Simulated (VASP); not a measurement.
OSZICAR of a VASP run on YN (rock salt):

OSZICAR:
```
       N       E                     dE             d eps       ncg     rms          rms(c)
DAV:   1     0.549854339522E+02    0.54985E+02   -0.84856E+03   840   0.131E+03
DAV:   2    -0.175370406067E+02   -0.72522E+02   -0.66042E+02  1084   0.250E+02
DAV:   3    -0.209420640818E+02   -0.34050E+01   -0.33821E+01  1096   0.482E+01
DAV:   4    -0.210598858989E+02   -0.11782E+00   -0.11778E+00  1100   0.854E+00
DAV:   5    -0.210621265930E+02   -0.22407E-02   -0.22406E-02  1092   0.966E-01    0.261E+01
DAV:   6    -0.175465286734E+02    0.35156E+01   -0.18868E+01  1004   0.296E+01    0.279E+01
DAV:   7    -0.173665652074E+02    0.17996E+00   -0.14442E+00  1052   0.904E+00    0.213E+01
DAV:   8    -0.173640579857E+02    0.25072E-02   -0.34690E-01   968   0.564E+00    0.800E+00
DAV:   9    -0.173479465805E+02    0.16111E-01   -0.62854E-02  1084   0.210E+00    0.731E-01
DAV:  10    -0.173482355012E+02   -0.28892E-03   -0.85858E-04  1024   0.298E-01    0.600E-01
DAV:  11    -0.173486220890E+02   -0.38659E-03   -0.93533E-04  1136   0.343E-01    0.869E-02
DAV:  12    -0.173486209617E+02    0.11272E-05   -0.10966E-04  1032   0.882E-02    0.132E-01
DAV:  13    -0.173486189200E+02    0.20418E-05   -0.64298E-06  1072   0.248E-02    0.288E-02
DAV:  14    -0.173486183757E+02    0.54422E-06   -0.85687E-07  1112   0.905E-03    0.103E-02
DAV:  15    -0.173486178208E+02    0.55495E-06   -0.22537E-07   872   0.529E-03    0.156E-03
DAV:  16    -0.173486177845E+02    0.36297E-07   -0.69547E-09   456   0.826E-04
   1 F= -.17348618E+02 E0= -.17348618E+02  d E =-.442823E-11
```

Task: Which electronic solver shows in the log?

Result: It is blocked Davidson (ALGO = Normal, or the opening steps of other solvers). The INCAR had ALGO = Normal.

Task: Can the final energy be trusted as converged?

Result: Self-consistency was reached. It stopped with EDIFF = 1E-7, NELM = 100 (RPBE GGA, plane waves, VASP's PBE PAW potentials (set 64)).

The compound is YN in the rock salt structure. This cell is one point of a volume scan, at 1.06 of the reference volume.
